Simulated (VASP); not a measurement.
Output of a VASP run:

File OUTCAR:
```
 ion  position               nearest neighbor table
   1  0.000  0.000  0.000-   2 2.57   3 2.57   3 2.57   2 2.57   3 2.57   2 2.57
   2  0.333  0.667  0.249-   1 2.57   1 2.57   1 2.57
   3  0.667  0.333  0.751-   1 2.57   1 2.57   1 2.57
  LATTYP: Found a hexagonal cell.
 ALAT       =     3.6596851242
 C/A-ratio  =     1.6143821241
 Subroutine PRICEL returns:
 Original cell was already a primitive cell.
 Subroutine GETGRP returns: Found 12 space group operations
The static configuration has the point symmetry D_3d.
The dynamic configuration has the point symmetry D_3d.
 Subroutine INISYM returns: Found 12 space group operations
 Subroutine IBZKPT returns following result:
 Found     24 irreducible k-points:

 Following reciprocal coordinates:
            Coordinates               Weight
  0.000000  0.000000  0.000000      1.000000
  0.166667  0.000000  0.000000      6.000000
  0.333333  0.000000  0.000000      6.000000
  0.500000  0.000000  0.000000      3.000000
  0.166667  0.166667  0.000000      6.000000
  0.333333  0.166667  0.000000     12.000000
  0.333333  0.333333  0.000000      2.000000
  0.000000  0.000000  0.250000      2.000000
  0.166667  0.000000  0.250000      6.000000
  0.000000  0.166667  0.250000      6.000000
  0.333333  0.000000  0.250000      6.000000
  0.000000  0.333333  0.250000      6.000000
  0.500000  0.000000  0.250000      6.000000
  0.166667  0.166667  0.250000     12.000000
  0.333333  0.166667  0.250000     12.000000
 -0.166667  0.500000  0.250000     12.000000
  0.333333  0.333333  0.250000      4.000000
  0.000000  0.000000  0.500000      1.000000
  0.166667  0.000000  0.500000      6.000000
  0.333333  0.000000  0.500000      6.000000
  0.500000  0.000000  0.500000      3.000000
  0.166667  0.166667  0.500000      6.000000
  0.333333  0.166667  0.500000     12.000000
  0.333333  0.333333  0.500000      2.000000
   k-points           NKPTS =     24   k-points in BZ     NKDIM =     24   number of bands    NBANDS=     17
   number of dos      NEDOS =    301   number of ions     NIONS =      3
   total plane-waves  NPLWV =  32928
   dimension x,y,z NGX =    28 NGY =   28 NGZ =   42
   dimension x,y,z NGXF=    56 NGYF=   56 NGZF=   84
   ions per type =               1   2
   PREC   = accura    normal or accurate (medium, high low for compatibility)
   ISTART =      0    job   : 0-new  1-cont  2-samecut
   ICHARG =      2    charge: 1-file 2-atom 10-const
   ISPIN  =      1    spin polarized calculation?
   LNONCOLLINEAR =      F non collinear calculations
   LSORBIT =      F    spin-orbit coupling
   INIWAV =      1    electr: 0-lowe 1-rand  2-diag
   ENCUT  =  480.0 eV  35.28 Ry    5.94 a.u.   6.54  6.54 10.55*2*pi/ulx,y,z
   NELM   =    100;   NELMIN=  2; NELMDL= -5     # of ELM steps
   EDIFF  = 0.1E-05   stopping-criterion for ELM
   LREAL  =      F    real-space projection
   NLSPLINE    = F    spline interpolate recip. space projectors
   LMAXMIX     =    4 max onsite mixed and CHGCAR
   VOSKOWN=      0    Vosko Wilk Nusair interpolation
   EDIFFG = -.2E-01   stopping-criterion for IOM
   NSW    =     60    number of steps for IOM
   NBLOCK =      1;   KBLOCK =     60    inner block; outer block
   IBRION =      2    ionic relax: 0-MD 1-quasi-New 2-CG
   NFREE  =      1    steps in history (QN), initial steepest desc. (CG)
   ISIF   =      3    stress and relaxation
   ISYM   =      2    0-nonsym 1-usesym 2-fastsym
   TEIN   =    0.0    initial temperature
   TEBEG  =    0.0;   TEEND  =   0.0 temperature during run
   SMASS  =  -3.00    Nose mass-parameter (am)
   PSTRESS=    0.0 pullay stress
   NELECT =      26.0000    total number of electrons
   EFERMI =   0.00;   METHOD = LEGACY
   ISMEAR =     0;   SIGMA  =   0.05  broadening in eV -4-tet -1-fermi 0-gaus
   IALGO  =     38    algorithm
   LDIAG  =      T    sub-space diagonalisation (order eigenvalues)
   IMIX   =      4    mixing-type and parameters
     AMIX     =   0.40;   BMIX     =  1.00
...
```

OSZICAR:
```
...
DAV:   8    -0.688152172293E+01   -0.78621E-06   -0.29672E-06   885   0.176E-02
   2 F= -.68815217E+01 E0= -.68815217E+01  d E =-.635006E-02
       N       E                     dE             d eps       ncg     rms          rms(c)
DAV:   1    -0.702202556110E+01   -0.14050E+00   -0.31095E+00  1039   0.269E+01    0.228E+00
DAV:   2    -0.692374749744E+01    0.98278E-01   -0.20008E-01  1043   0.756E+00    0.948E-01
DAV:   3    -0.689768921613E+01    0.26058E-01   -0.77895E-02  1037   0.442E+00    0.240E-01
DAV:   4    -0.689696510304E+01    0.72411E-03   -0.37585E-03  1026   0.591E-01    0.129E-01
DAV:   5    -0.689666833328E+01    0.29677E-03   -0.33626E-04  1272   0.210E-01    0.526E-02
DAV:   6    -0.689665267750E+01    0.15656E-04   -0.37183E-05   941   0.723E-02    0.120E-02
DAV:   7    -0.689665346807E+01   -0.79056E-06   -0.50619E-06   978   0.273E-02
   3 F= -.68966535E+01 E0= -.68966535E+01  d E =-.214818E-01
       N       E                     dE             d eps       ncg     rms          rms(c)
DAV:   1    -0.689671026813E+01   -0.57591E-04   -0.16416E-03  1066   0.647E-01    0.507E-02
DAV:   2    -0.689665892768E+01    0.51340E-04   -0.10164E-04  1053   0.169E-01    0.215E-02
DAV:   3    -0.689664541968E+01    0.13508E-04   -0.42064E-05  1036   0.102E-01    0.525E-03
DAV:   4    -0.689664570592E+01   -0.28624E-06   -0.17238E-06   475   0.137E-02
   4 F= -.68966457E+01 E0= -.68966457E+01  d E =-.214740E-01
       N       E                     dE             d eps       ncg     rms          rms(c)
DAV:   1    -0.689852161125E+01   -0.18762E-02   -0.50982E-02   842   0.175E+00    0.217E-01
DAV:   2    -0.689754540494E+01    0.97621E-03   -0.31821E-03  1106   0.672E-01    0.118E-01
DAV:   3    -0.689722454646E+01    0.32086E-03   -0.62916E-04  1160   0.277E-01    0.531E-02
DAV:   4    -0.689717932204E+01    0.45224E-04   -0.13488E-04  1208   0.141E-01    0.149E-02
DAV:   5    -0.689717851336E+01    0.80868E-06   -0.21043E-05  1228   0.443E-02    0.492E-03
DAV:   6    -0.689717856151E+01   -0.48160E-07   -0.19334E-06   632   0.153E-02
   5 F= -.68971786E+01 E0= -.68971786E+01  d E =-.532856E-03
       N       E                     dE             d eps       ncg     rms          rms(c)
DAV:   1    -0.689808939580E+01   -0.91088E-03   -0.29833E-02   842   0.134E+00    0.165E-01
DAV:   2    -0.689751949391E+01    0.56990E-03   -0.18641E-03  1105   0.524E-01    0.907E-02
DAV:   3    -0.689733243084E+01    0.18706E-03   -0.36736E-04  1153   0.213E-01    0.409E-02
DAV:   4    -0.689730597414E+01    0.26457E-04   -0.78409E-05  1187   0.107E-01    0.115E-02
DAV:   5    -0.689730551356E+01    0.46058E-06   -0.12924E-05  1207   0.340E-02    0.378E-03
DAV:   6    -0.689730552980E+01   -0.16238E-07   -0.11305E-06   499   0.120E-02
   6 F= -.68973055E+01 E0= -.68973055E+01  d E =-.659824E-03
       N       E                     dE             d eps       ncg     rms          rms(c)
DAV:   1    -0.689739096561E+01   -0.85452E-04   -0.85805E-03   829   0.766E-01    0.646E-02
DAV:   2    -0.689737564664E+01    0.15319E-04   -0.57673E-04   949   0.232E-01    0.325E-02
DAV:   3    -0.689735493405E+01    0.20713E-04   -0.43585E-05  1021   0.792E-02    0.163E-02
DAV:   4    -0.689735056596E+01    0.43681E-05   -0.10986E-05  1116   0.436E-02    0.547E-03
DAV:   5    -0.689734975145E+01    0.81451E-06   -0.92025E-07   457   0.140E-02
   7 F= -.68973498E+01 E0= -.68973498E+01  d E =-.442216E-04
```

**OUTCAR**
```
------------------------ aborting loop because EDIFF is reached ----------------------------------------
  FORCE on cell =-STRESS in cart. coord.  units (eV):
  Direction    XX          YY          ZZ          XY          YZ          ZX
  --------------------------------------------------------------------------------------
  Total       -0.0315051     -0.0315051     -0.0554388      0.0000000      0.0000000      0.0000000
  in kB       -0.7135827     -0.7135828     -1.2556736      0.0000000      0.0000000      0.0000000
  external PRESSURE =      -0.8942797 kB  Pullay stress =       0.0000000 kB
  volume of cell :       70.74
      direct lattice vectors                 reciprocal lattice vectors
     3.711269891 -0.000000000 -0.000000000     0.269449549  0.155566756  0.000000000
    -1.855634945  3.214054296  0.000000000     0.000000000  0.311133512  0.000000000
    -0.000000000  0.000000000  5.930234365     0.000000000 -0.000000000  0.168627400
  FREE ENERGIE OF THE ION-ELECTRON SYSTEM (eV)
  ---------------------------------------------------
  free  energy   TOTEN  =        -6.8973497514 eV

  energy  without entropy=       -6.8973497514  energy(sigma->0) =       -6.89734975

 reached required accuracy - stopping structural energy minimisation
```
(Selected blocks of OUTCAR.)

### POSCAR
```
SnS2
1
    3.6596851242     0.0000000000     0.0000000000
   -1.8298425621     3.1693805658    -0.0000000000
    0.0000000000     0.0000000000     5.9081302443
Sn S
1 2
Direct
  1.0000000000   0.0000000000   0.0000000000
  0.3333330000   0.6666670000   0.2487159659
  0.6666670000   0.3333330000   0.7512840341
```

Reconstruct the remaining input files.

This is not unique; one that fits is the input of the run itself, optB88-vdW, plane waves, VASP's PBE PAW potentials (set 64).

INCAR:
```
# general
SYSTEM  =SnS2
PREC    =Accurate
ENCUT   =480
LREAL   =.False.
LASPH   =.True.

# electronic loop
EDIFF   =1E-6
NELM    =100
ALGO    =Normal
LMAXMIX =4

# smearing
ISMEAR  =0
SIGMA   =0.05

# functional
GGA     =BO
LUSE_VDW=.True.
AGGAC   =0.0
PARAM1  =0.1833333333
PARAM2  =0.22

# ions
IBRION  =2
NSW     =60
ISIF    =3
EDIFFG  =-0.02

# output
LWAVE   =.False.
LCHARG  =.False.
```

File KPOINTS:
```
Automatic mesh
0
Gamma
6 6 4
0 0 0
```

POTCAR, in this order: Sn_d S (PBE.64 set). Program: vasp_std.

Energy and stress use the plane-wave basis of the starting cell.

The compound is SnS2 in the 1T layered structure. This run relaxes it. Symmetry was kept, so distortions that lower it aren't found. The start is the result of an earlier pass.
